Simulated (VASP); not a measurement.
# RbAlF3 (a cell with a defect) in VASP: notebook

Runs on RbAlF3 (a cell with a defect). Level: PBE. Tasks: single point.

Program: VASP 6.6.1. These are calculated values, not measurements. Logs are shortened: lines on timing, memory, paths and dates and some standing lists are left out, and cuts for length are marked.

**1. Starting point**

The cell holds a defect, 5 atoms: a = 3.504 Å, b = 3.637 Å, c = 6.154 Å, α = 89.88°, β = 90.46°, γ = 89.95°.

The cell was built by a generator and needn't be a form met in nature.

**2. Single point, PBE**

Contents of INCAR:

```
ALGO = Normal
EDIFF = 1E-6
ENCUT = 520
GGA = PE
ISIF = 2
ISMEAR = -1
LASPH = True
LCHARG = False
LREAL = False
LWAVE = False
NBANDS = 24
NELM = 100
PREC = Accurate
SIGMA = 0.1
```

Contents of KPOINTS:

```
k-points
0
Gamma
  4 4 3
```

Contents of POSCAR:

```
RbAlF3
1.0
    3.5034720000      0.0015970000     -0.0141160000
    0.0015970000      3.6367740000      0.0036340000
   -0.0243310000      0.0062640000      6.1542080000
Rb Al F
1 1 3
Direct
    0.4817391842      0.5217386877      0.4798799832
    0.9594348461      0.0108489549      0.0095123462
    0.4309431626      0.0208974370      0.0130153632
    0.9606251507      0.5092844899      1.0089862814
    0.0029466079      0.0148853117      0.2992943204
```

Potentials or basis: VASP PAW PBE potentials, release 64 (Rb_sv, Al, F).

On the command line:

```bash
> cat potpaw_PBE.64/Rb_sv/POTCAR potpaw_PBE.64/Al/POTCAR potpaw_PBE.64/F/POTCAR > POTCAR
> mpirun -np 1 vasp_std > vasp.out
```

OUTCAR:

```text
EDIFF = 1E-6
   ENCUT = 520
   GGA = PE
   ISIF = 2
   ISMEAR = -1
   LASPH = True
   LREAL = False
   NELM = 100
   PREC = Accurate

 ion  position               nearest neighbor table
   1  0.482  0.522  0.480-   5 2.69   5 2.73   5 2.80   5 2.83   4 3.36   3 3.40   3 3.41   4 3.41
                             4 3.65   4 3.75   3 3.76   3 3.76   2 3.80   2 3.84   2 3.84   2 3.89
   2  0.959  0.011  0.010-   3 1.65   5 1.79   4 1.81   4 1.82   3 1.85   1 3.80   1 3.84   1 3.84
                             1 3.89   1 4.07   1 4.09   1 4.15   1 4.18
   3  0.431  0.021  0.013-   2 1.65   2 1.85   1 3.40   1 3.41   1 3.76   1 3.76
   4  0.961  0.509  0.009-   2 1.81   2 1.82   1 3.36   1 3.41   1 3.65   1 3.75
   5  0.003  0.015  0.299-   2 1.79   1 2.69   1 2.73   1 2.80   1 2.83

  LATTYP: Found a triclinic cell.
 ALAT       =     7.0572808972
 B/A-ratio  =     0.4964377715
 C/A-ratio  =     0.5153225753
 COS(alpha) =     0.0008909250
 COS(beta)  =     0.0021997394
 COS(gamma) =     0.4894770251

  Lattice vectors:

 A1 = (   3.4791410000,   0.0078610000,   6.1400920000)
 A2 = (   3.5034720000,   0.0015970000,  -0.0141160000)
 A3 = (   0.0015970000,   3.6367740000,   0.0036340000)

Analysis of symmetry for initial positions (statically):
=====================================================================
 Subroutine PRICEL returns:
 Original cell was already a primitive cell.

 Routine SETGRP: Setting up the symmetry group for a
 triclinic supercell.

 Subroutine GETGRP returns: Found  1 space group operations
 (whereof  1 operations were pure point group operations)
 out of a pool of  2 trial point group operations.

The static configuration has the point symmetry C_1 .

Analysis of symmetry for dynamics (positions and initial velocities):
=====================================================================
 Subroutine PRICEL returns:
 Original cell was already a primitive cell.

 Routine SETGRP: Setting up the symmetry group for a
 triclinic supercell.

 Subroutine GETGRP returns: Found  1 space group operations
 (whereof  1 operations were pure point group operations)
 out of a pool of  2 trial point group operations.

The dynamic configuration has the point symmetry C_1 .

 Subroutine INISYM returns: Found  1 space group operations
 (whereof  1 operations are pure point group operations),
 and found     1 'primitive' translations

----------------------------------------------------------------------------------------

                                     Primitive cell

  volume of cell :      78.4115

  direct lattice vectors                    reciprocal lattice vectors
     3.503472000  0.001597000 -0.014116000     0.285435743 -0.000126470  0.001128615
     0.001597000  3.636774000  0.003634000    -0.000126470  0.274969305 -0.000280375
    -0.024331000  0.006264000  6.154208000     0.000654783 -0.000162657  0.162493200

  length of vectors
     3.503500802  3.636776166  6.154259285     0.285438002  0.274969477  0.162494601

  position of ions in fractional coordinates (direct lattice)
     0.481739184  0.521738688  0.479879983
     0.959434846  0.010848955  0.009512346
     0.430943163  0.020897437  0.013015363
     0.960625151  0.509284490  0.008986281
     0.002946608  0.014885312  0.299294320

  ion indices of the primitive-cell ions
   primitive index   ion index
                 1           1
                 2           2
                 3           3
                 4           4
                 5           5

----------------------------------------------------------------------------------------

 KPOINTS: k-points

Automatic generation of k-mesh.
 Grid dimensions read from file:
 generate k-points for:    4    4    3

 Generating k-lattice:

  Cartesian coordinates                     Fractional coordinates (reciprocal lattice)
     0.071358936 -0.000031617  0.000282154     0.250000000 -0.000000000 -0.000000000
    -0.000031617  0.068742326 -0.000070094     0.000000000  0.250000000  0.000000000
     0.000218261 -0.000054219  0.054164400     0.000000000  0.000000000  0.333333333

  Length of vectors
     0.071359501  0.068742369  0.054164867

  Shift w.r.t. Gamma in fractional coordinates (k-lattice)
     0.000000000  0.000000000  0.000000000

 Subroutine IBZKPT returns following result:
 ===========================================

 Found     26 irreducible k-points:

 Following reciprocal coordinates:
            Coordinates               Weight
  0.000000  0.000000  0.000000      1.000000
  0.250000  0.000000  0.000000      2.000000
  0.500000  0.000000  0.000000      1.000000
  0.000000  0.250000  0.000000      2.000000
  0.250000  0.250000  0.000000      2.000000
  0.500000  0.250000  0.000000      2.000000
[... 16 lines left out ...]
  0.000000 -0.250000  0.333333      2.000000
  0.250000 -0.250000  0.333333      2.000000
 [... further k-points ...]
   k-points           NKPTS =     26   k-points in BZ     NKDIM =     26   number of bands    NBANDS=     24
   number of dos      NEDOS =    301   number of ions     NIONS =      5
   total plane-waves  NPLWV =  37632
   dimension x,y,z NGX =    28 NGY =   28 NGZ =   48
   dimension x,y,z NGXF=    56 NGYF=   56 NGZF=   96
   ions per type =               1   1   3
   NGX,Y,Z   is equivalent  to a cutoff of  13.29, 12.80, 12.97 a.u.
   NGXF,Y,Z  is equivalent  to a cutoff of  26.57, 25.60, 25.93 a.u.
 SYSTEM =  unknown system
   PREC   = accura    normal or accurate (medium, high low for compatibility)
   ISTART =      0    job   : 0-new  1-cont  2-samecut
   ICHARG =      2    charge: 1-file 2-atom 10-const
   ISPIN  =      1    spin polarized calculation?
   LNONCOLLINEAR =      F non collinear calculations
   LSORBIT =      F    spin-orbit coupling
   LASPH  =      T    aspherical Exc in radial PAW
   ENCUT  =  520.0 eV  38.22 Ry    6.18 a.u.   6.51  6.76 11.44*2*pi/ulx,y,z
   NELM   =    100;   NELMIN=  2; NELMDL= -5     # of ELM steps
   EDIFF  = 0.1E-05   stopping-criterion for ELM
   LREAL  =      F    real-space projection
   EDIFFG = 0.1E-04   stopping-criterion for IOM
   NSW    =      0    number of steps for IOM
   IBRION =     -1    ionic relax: 0-MD 1-quasi-New 2-CG
   NFREE  =      0    steps in history (QN), initial steepest desc. (CG)
   ISIF   =      2    stress and relaxation
   ISYM   =      2    0-nonsym 1-usesym 2-fastsym
   POTIM  = 0.5000    time-step for ionic-motion
   TEBEG  =    0.0;   TEEND  =   0.0 temperature during run
   PSTRESS=    0.0 pullay stress
   NELECT =      33.0000    total number of electrons
   NUPDOWN=      -1.0000    fix difference up-down
   EMIN   =  10.00;   EMAX   =-10.00  energy-range for DOS
   EFERMI =   0.00;   METHOD = LEGACY
   ISMEAR =    -1;   SIGMA  =   0.10  broadening in eV -4-tet -1-fermi 0-gaus
   EFERMI_NEDOS =   21; number of points for ismear=-14 and -15
   IALGO  =     38    algorithm
   IMIX   =      4    mixing-type and parameters
     AMIX     =   0.40;   BMIX     =  1.00
     AMIX_MAG =   1.60;   BMIX_MAG =  1.00
  volume/ion in A,a.u.               =      15.68       105.83
  Fermi-wavevector in a.u.,A,eV,Ry     =   1.226835  2.318382 20.478465  1.505125
  Thomas-Fermi vector in A             =   2.361821
   LORBIT       =      0    0 simple, 1 ext, 2 COOP (PROOUT), +10 PAW based schemes
   GGA     = PE    functional components
   LHFCALC =     F    Hartree Fock is set to
   AEXX    =    0.0000 exact exchange contribution
   IVDW    =     0    specifies the selected vdW correction
   LEPSILON=     F    determine dielectric tensor
   LRPA    =     F    only Hartree local field effects (RPA)
 non-spin polarized calculation
  energy-cutoff  :      520.00
  volume of cell :       78.41
 maximum number of plane-waves:      2124
 NGX is ok and might be reduce to    28
   NGX = 13   NGY = 13   NGZ = 23

 number of electron      33.0000005 magnetization

 Free energy of the ion-electron system (eV)
  ---------------------------------------------------
  ext. energy  EPLUGINS =         0.00000000
  ---------------------------------------------------
  free energy    TOTEN  =       -22.96588804 eV

  energy without entropy =      -22.92097923  energy(sigma->0) =      -22.94343363

 E-fermi :   4.7103     XC(G=0):  -9.1049

 val. band max:        4.6871411688   @ k =  -0.2500   0.2500   0.3333
 cond. band min:       4.8274353110   @ k =   0.0000   0.5000   0.3333
 fundamental gap:      0.1402941422
 Fermi energy:         4.7102920348

 k-point     1 :       0.0000    0.0000    0.0000
  band No.  band energies     occupation
      1     -24.0543      2.00000
      2     -23.6014      2.00000
      3     -22.2788      2.00000
      4     -21.3200      2.00000
      5      -8.1171      2.00000
      6      -7.7590      2.00000
[... 16 lines left out ...]
     23      11.7147      0.00000
     24      13.4531      0.00000

 k-point     2 :       0.2500    0.0000    0.0000
  band No.  band energies     occupation
      1     -23.9454      2.00000
      2     -23.4405      2.00000
      3     -22.4169      2.00000
      4     -21.3619      2.00000
      5      -8.2213      2.00000
      6      -8.0246      2.00000
[... 16 lines left out ...]
     23      11.3692      0.00000
     24      12.6052      0.00000

 k-point     3 :       0.5000    0.0000    0.0000
  band No.  band energies     occupation
      1     -23.8354      2.00000
      2     -23.1808      2.00000
      3     -22.6539      2.00000
      4     -21.4049      2.00000
      5      -8.6293      2.00000
      6      -8.0636      2.00000
[... 16 lines left out ...]
     23      11.8831      0.00000
     24      12.1446      0.00000
[... 514 lines left out ...]
 k-point    23 :       0.0000   -0.2500    0.3333
  band No.  band energies     occupation
      1     -23.9541      2.00000
      2     -23.4919      2.00000
      3     -22.3978      2.00000
      4     -21.3675      2.00000
      5      -8.2031      2.00000
      6      -8.0152      2.00000
[... 16 lines left out ...]
     23      11.7586      0.00000
     24      12.9145      0.00000

 k-point    24 :       0.2500   -0.2500    0.3333
  band No.  band energies     occupation
      1     -23.8737      2.00000
      2     -23.3474      2.00000
      3     -22.4724      2.00000
      4     -21.3956      2.00000
      5      -8.1717      2.00000
      6      -8.0874      2.00000
[... 16 lines left out ...]
     23      11.0062      0.00000
     24      11.9250      0.00000

 [... further k-points ...]

------------------------ aborting loop because EDIFF is reached ----------------------------------------

  FORCE on cell =-STRESS in cart. coord.  units (eV):
  Direction    XX          YY          ZZ          XY          YZ          ZX
  --------------------------------------------------------------------------------------
  -------------------------------------------------------------------------------------
  Total        9.6765829      5.1787026      3.3635476     -0.0144035     -0.2168673     -1.0656530
  in kB      197.7210543    105.8161273     68.7271717     -0.2943050     -4.4312371    -21.7744250
  external PRESSURE =     124.0881178 kB  Pullay stress =       0.0000000 kB

 VOLUME and BASIS-vectors are now :
 -----------------------------------------------------------------------------
  energy-cutoff  :      520.00
  volume of cell :       78.41
      direct lattice vectors                 reciprocal lattice vectors
     3.503472000  0.001597000 -0.014116000     0.285435743 -0.000126470  0.001128615
     0.001597000  3.636774000  0.003634000    -0.000126470  0.274969305 -0.000280375
    -0.024331000  0.006264000  6.154208000     0.000654783 -0.000162657  0.162493200

 POSITION                                       TOTAL-FORCE (eV/Angst)
 -----------------------------------------------------------------------------------
      1.67692      1.90122      2.94838         0.105251     -0.070744      0.237398
      3.36114      0.04105      0.04504        -2.338629     -0.094288     -0.528231
      1.50951      0.07677      0.07409         3.553747     -0.114349     -0.242389
      3.36612      1.85374      0.04359        -0.452752      0.316043      0.046767
      0.00307      0.05601      1.84193        -0.867616     -0.036663      0.486454
 -----------------------------------------------------------------------------------
    total drift:                               -0.000097      0.000001      0.001250

  FREE ENERGIE OF THE ION-ELECTRON SYSTEM (eV)
  ---------------------------------------------------
  free  energy   TOTEN  =       -22.9658880364 eV

  energy  without entropy=      -22.9209792257  energy(sigma->0) =      -22.94343363
```

Run time: 43 s. Hardware: 1 thread of Intel Xeon Platinum 8488C (Sapphire Rapids), shared host; peak memory 0.2 GiB.

What came out:

```yaml
Free_energy: -22.9659 eV
Pressure: 12.4 GPa
Largest_force: 3.564 eV/Å
Band_gap_on_the_k_mesh: none (metal or under the smearing width)
```

Forces in eV/Å, atoms in the order of the input:
```
Rb   0.105 -0.071  0.237
Al  -2.339 -0.094 -0.528
F    3.554 -0.114 -0.242
F   -0.453  0.316  0.047
F   -0.868 -0.037  0.486
```

Stress tensor (GPa, compression positive):
```
19.77 -0.03 -2.18
-0.03 10.58 -0.44
-2.18 -0.44  6.87
```

Caveat: the k mesh is coarse (spacing up to 0.45 Å⁻¹), so the values aren't converged; an odd number of electrons without spin polarisation forces a metal; a magnetic or distorted state may lie lower.

**3. Single point, PBE**

This run uses another cell than the first one, of 15.01 Å³/atom, 0.957 times its volume.

Contents of INCAR:

```
PREC = Accurate
ENCUT = 520
EDIFF = 1E-6
ISMEAR = -1
SIGMA = 0.1
LREAL = F
LASPH = T
NELM = 100
ALGO = Normal
ISIF = 2
LWAVE = F
LCHARG = F
GGA = PE
NBANDS = 24
```

Contents of KPOINTS:

```
regular mesh
0
Gamma
  4 4 3
```

Contents of POSCAR:

```
RbAlF3
1.0
    3.4528660000      0.0015740000     -0.0139120000
    0.0015740000      3.5842420000      0.0035820000
   -0.0239790000      0.0061730000      6.0653130000
Rb Al F
1 1 3
Direct
    0.4888873845      0.5243406099      0.4691163034
    0.9341917107      0.0095316531      0.0077483772
    0.4681699122      0.0168754357      0.0046096108
    0.9687886004      0.5139477682      1.0233192955
   -0.0301885542      0.0226659588      0.3173878788
```

Potentials or basis: VASP PAW PBE potentials, release 64 (Rb_sv, Al, F).

On the command line:

```bash
> cat potpaw_PBE.64/Rb_sv/POTCAR potpaw_PBE.64/Al/POTCAR potpaw_PBE.64/F/POTCAR > POTCAR
> mpirun -np 1 vasp_std > vasp.out
```

Run time: 40 s. Hardware: 1 thread of Intel Xeon Platinum 8488C (Sapphire Rapids), shared host; peak memory 0.21 GiB.

It converged, with:

| Property | Result |
| --- | --- |
| Free energy | -22.6597 eV |
| Pressure | 15.9 GPa |
| Largest force | 3.712 eV/Å |
| Band gap on the k mesh | none (metal or under the smearing width) |

Forces on the atoms (eV/Å):
```
Rb  -0.237 -0.050  0.553
Al   3.703  0.255 -0.034
F   -3.560  0.000  0.207
F    0.010 -0.102  0.135
F    0.084 -0.103 -0.862
```

Stress tensor (GPa, compression positive):
```
27.41 -0.25 -0.62
-0.25 15.29 -0.61
-0.62 -0.61  5.13
```

Levels at points of the mesh, in eV from the Fermi level:
```
           k point  band 15  band 16  band 17  band 18  band 19  band 20
(0.00, 0.00, 0.00)    -6.82    -6.79    -1.52     2.99     3.73     4.71
(0.50, 0.00, 0.00)    -7.17    -7.11     0.26     2.83     4.44     4.57
(0.00, 0.50, 0.00)    -7.15    -6.91     0.20     2.52     4.18     4.56
(0.50, 0.50, 0.00)    -6.69    -6.55     1.11     3.90     4.18     4.85
```

Caveat: the k mesh is coarse (spacing up to 0.45 Å⁻¹), so the values aren't converged; so large a pressure means that the cell lies far from this level's equilibrium, or that cutoff or potentials fall short; an odd number of electrons without spin polarisation forces a metal; a magnetic or distorted state may lie lower.

**4. Single point, PBE**

This run uses another cell than the first one, of 17.14 Å³/atom, 1.093 times its volume.

Contents of INCAR:

```
SYSTEM = RbAlF3
PREC = Accurate
ENCUT = 520
EDIFF = 1E-7
ISMEAR = -1
SIGMA = 0.1
LREAL = .False.
LASPH = .True.
NELM = 100
ALGO = Normal
ISIF = 2
LWAVE = .False.
LCHARG = .False.
GGA = PE
NBANDS = 24
```

Contents of KPOINTS:

```
regular mesh
0
Gamma
  4 4 3
  0 0 0
```

Contents of POSCAR:

```
RbAlF3
1.0
    3.6089290000      0.0016450000     -0.0145410000
    0.0016450000      3.7462430000      0.0037430000
   -0.0250630000      0.0064520000      6.3394540000
Rb Al F
1 1 3
Direct
    0.4914491433      0.5319388195      0.4628777360
    0.9777181419      0.0274696459      0.0042909343
    0.4501114057      0.0114099936      0.0026283592
    0.9626502452      0.5115907508      1.0372243435
   -0.0532671135      0.0127938885      0.3082159056
```

On the command line:

```bash
> cat potpaw_PBE.64/Rb_sv/POTCAR potpaw_PBE.64/Al/POTCAR potpaw_PBE.64/F/POTCAR > POTCAR
> mpirun -np 1 vasp_std > vasp.out
```

Wall time 36 s (1 thread of Intel Xeon Platinum 8488C (Sapphire Rapids), shared host); peak memory 0.2 GiB.

It converged, with:

```yaml
Free_energy: -23.3459 eV
Pressure: 4.3 GPa
Largest_force: 1.974 eV/Å
Band_gap_on_the_k_mesh: none (metal or under the smearing width)
```

Forces on the atoms (eV/Å):
```
Rb  -0.254 -0.140  0.185
Al  -1.721 -0.376  0.891
F    1.654 -0.033  0.022
F   -0.055  0.392 -0.254
F    0.378  0.156 -0.843
```

Stress tensor (GPa, compression positive):
```
 9.89 -0.03 -0.02
-0.03  3.63 -0.04
-0.02 -0.04 -0.69
```

Levels at points of the mesh, in eV from the Fermi level:
```csv
k point,band 13,band 14,band 15,band 16,band 17,band 18,band 19,band 20,band 21,band 22
"(0.00, 0.00, 0.00)",-6.97,-6.80,-6.03,-5.96,-1.49,3.32,3.51,4.76,4.91,6.56
"(0.50, 0.00, 0.00)",-7.44,-6.58,-6.22,-6.18,0.27,2.87,4.48,4.69,6.78,6.99
"(0.00, 0.50, 0.00)",-7.18,-6.62,-6.23,-5.95,0.17,2.46,4.38,4.41,6.44,7.12
"(0.50, 0.50, 0.00)",-7.04,-6.20,-5.98,-5.75,1.12,3.83,4.25,4.72,5.24,6.22
```

Caveat: the k mesh is coarse (spacing up to 0.44 Å⁻¹), so the values aren't converged; an odd number of electrons without spin polarisation forces a metal; a magnetic or distorted state may lie lower.

**5. Overview**

```csv
cell,gap on the mesh (eV),pressure (GPa),largest force (eV/Å)
"P1, 15.68 Å³/atom",none,12.4,3.56
"P1, 15.01 Å³/atom",none,15.9,3.71
"P1, 17.14 Å³/atom",none,4.3,1.97
```

Alike in all rows: task single point; level PBE; potentials or basis VASP PAW PBE potentials, release 64 (Rb_sv, Al, F); no spin polarisation; k mesh 4 × 4 × 3; cutoff (eV) 520; smearing fermi-dirac 0.1 eV; the mesh is coarse, so values aren't converged.

Caveats: all runs use coarse meshes; an odd number of electrons without spin polarisation forces a metal; a magnetic or distorted state may lie lower; so large a pressure means that the cell lies far from this level's equilibrium, or that cutoff or potentials fall short (some runs).

Absolute energies hang on the potentials; compare differences alone.
